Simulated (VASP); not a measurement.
Data:

```xyz
5
Lattice="9.3647 -2.0554 -0.0236 9.3647 2.0554 -0.0236 8.9224 0.0000 3.5089" Properties=species:S:1:pos:R:3 pbc="T T T"
Bi    11.0997     0.0000     1.3895
Bi    16.5521     0.0000     2.0721
Se     0.0000     0.0000     0.0000
Se     5.7831     0.0000     0.7240
Se    21.8686     0.0000     2.7377
```

Calculation: LDA (Ceperley-Alder, Perdew-Zunger), VASP's LDA PAW potentials (set 64) (plane waves; VASP). Run with 400 eV cut-off, 10×10×10 Γ-centred mesh, tetrahedra with Blöchl corrections, potentials Bi_d Se.

The cores are frozen and spin–orbit coupling, which is strong in Bi, is left out. Both limit the accuracy of field gradients.

Task: Give the principal components of the electric field gradient (V/Å²) and the asymmetry η at each nucleus.

Result: 
| atom | Vxx | Vyy | Vzz | η |
|---|---|---|---|---|
| Bi1 | -4.5 | -4.5 | 9.0 | 0.00 |
| Bi2 | -4.5 | -4.5 | 9.0 | 0.00 |
| Se3 | -32.9 | -32.9 | 65.9 | 0.00 |
| Se4 | 3.0 | 3.0 | -5.9 | 0.00 |
| Se5 | 3.0 | 3.0 | -5.9 | 0.00 |

The compound is Bi2Se3 in the tetradymite structure. It was relaxed first.
